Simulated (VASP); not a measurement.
Computed with PBEsol GGA, VASP's PBE PAW potentials (set 64) (plane waves; VASP).

The input files of a VASP run:

**INCAR**
```
SYSTEM = Cu3Au
PREC = Accurate
ENCUT = 500
EDIFF = 1E-6
NELM = 100
ALGO = Normal
LREAL = .FALSE.
LASPH = .TRUE.
ISMEAR = 1
SIGMA = 0.1
GGA = PS
LMAXMIX = 6
LWAVE = .FALSE.
LCHARG = .FALSE.
IBRION = 2
ISIF = 3
NSW = 40
EDIFFG = -0.02
PSTRESS = 200
```

File KPOINTS:
```
Automatic mesh
0
Gamma
8 8 8
0 0 0
```

POSCAR:
```
Cu3Au
1
    3.6529761111     0.0000000000     0.0000000000
    0.0000000000     3.6529761111     0.0000000000
    0.0000000000     0.0000000000     3.6529761111
Cu Au
3 1
Direct
  0.0000000000   0.5000000000   0.5000000000
  0.5000000000   0.0000000000   0.5000000000
  0.5000000000   0.5000000000   0.0000000000
  0.0000000000   0.0000000000   0.0000000000
```

POTCAR, in this order: Cu Au (PBE.64 set). Program: vasp_std.

Energy and stress use the plane-wave basis of the starting cell. Unless said otherwise, spin-orbit coupling is left out, though it shifts the bands of the heavy elements here.

Question: What does the run give for the energy per atom (σ→0), volume per atom, band gap (on the k-mesh)?

Answer: 
```
Item                                                        Result
------------------------  ----------------------------------------
energy per atom (σ→0)                               -4.191 eV/atom
band gap (on the k-mesh)  none (metal, semimetal or under 0.01 eV)
volume per atom                                      11.68 Å³/atom
```

### OSZICAR
```
...
DAV:   1    -0.167651042607E+02    0.47926E-02   -0.11502E-02  2004   0.204E+00    0.214E-01
DAV:   2    -0.167646126468E+02    0.49161E-03   -0.53758E-03  1954   0.182E+00    0.850E-02
DAV:   3    -0.167644162782E+02    0.19637E-03   -0.11808E-03  2056   0.103E+00    0.460E-02
DAV:   4    -0.167644033277E+02    0.12950E-04   -0.49860E-05  2736   0.131E-01    0.329E-02
DAV:   5    -0.167643970417E+02    0.62860E-05   -0.23696E-05  2896   0.122E-01    0.110E-02
DAV:   6    -0.167643956934E+02    0.13483E-05   -0.29515E-06  1462   0.386E-02    0.506E-03
DAV:   7    -0.167643956158E+02    0.77618E-07   -0.30514E-06  1272   0.186E-02
   4 F= -.10932357E+02 E0= -.10931229E+02  d E =-.658129E-01
```

The compound is Cu3Au in the L1_2 structure. This run relaxes it under an external pressure of 20 GPa. Symmetry was kept, so distortions that lower it aren't found.
